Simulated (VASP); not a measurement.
Calculation: exact exchange on PBE orbitals, VASP's PBE PAW potentials (set 64) (plane waves; VASP).

VASP input:

INCAR:
```
# general
SYSTEM   = AlN
PREC     = Normal
ENCUT    = 500
LREAL    = F
LASPH    = T
ISYM     = 3

# electronic loop
EDIFF    = 1E-8
NELM     = 1
ALGO     = Eigenval

# smearing
ISMEAR   = 0
SIGMA    = 0.01

# functional
GGA      = PE
AGGAC    = 0.0
ALDAC    = 0.0
LHFCALC  = T
AEXX     = 1.0
PRECFOCK = Normal

# output
LWAVE    = F
LCHARG   = F
```

**KPOINTS**
```
K-points
0
G
 4 4 4
0 0 0
```

**POSCAR**
```
AlN
1
    0.0000000000     2.1900000000     2.1900000000
    2.1900000000     0.0000000000     2.1900000000
    2.1900000000     2.1900000000     0.0000000000
Al N
1 1
Direct
  0.0000000000   0.0000000000   0.0000000000
  0.2500000000   0.2500000000   0.2500000000
```

POTCAR, in this order: Al_GW N_GW_new (PBE.64 set). Program: vasp_std. Read from the step before: WAVECAR.

The resulting files:

**OSZICAR**
```
       N       E                     dE             d eps       ncg     rms          rms(c)
EIG:   1    -0.258054847204E+02   -0.25805E+02    0.00000E+00     0   0.000E+00
   1 F= -.25805485E+02 E0= -.25805485E+02  d E =-.966434E-14
```

**OUTCAR**
```
------------------------ aborting loop because EDIFF is reached ----------------------------------------
  volume of cell :       21.01
      direct lattice vectors                 reciprocal lattice vectors
     0.000000000  2.190000000  2.190000000    -0.228310502  0.228310502  0.228310502
     2.190000000  0.000000000  2.190000000     0.228310502 -0.228310502  0.228310502
     2.190000000  2.190000000  0.000000000     0.228310502  0.228310502 -0.228310502
  FREE ENERGIE OF THE ION-ELECTRON SYSTEM (eV)
  ---------------------------------------------------
  free  energy   TOTEN  =       -25.8054847204 eV

  energy  without entropy=      -25.8054847204  energy(sigma->0) =      -25.80548472

  exchange ACFDT corr.  =        -0.00000000  see jH, gK, PRB 81, 115126
```
(Selected blocks of OUTCAR.)

The energy holds exact exchange and no correlation.

The compound is AlN in the zinc blende structure, a metastable form; wurtzite is the usual one. The cell was not relaxed at this level. The k-mesh is coarse (spacing up to 0.62 per Å, 2π included), so the numbers may not be converged in it.
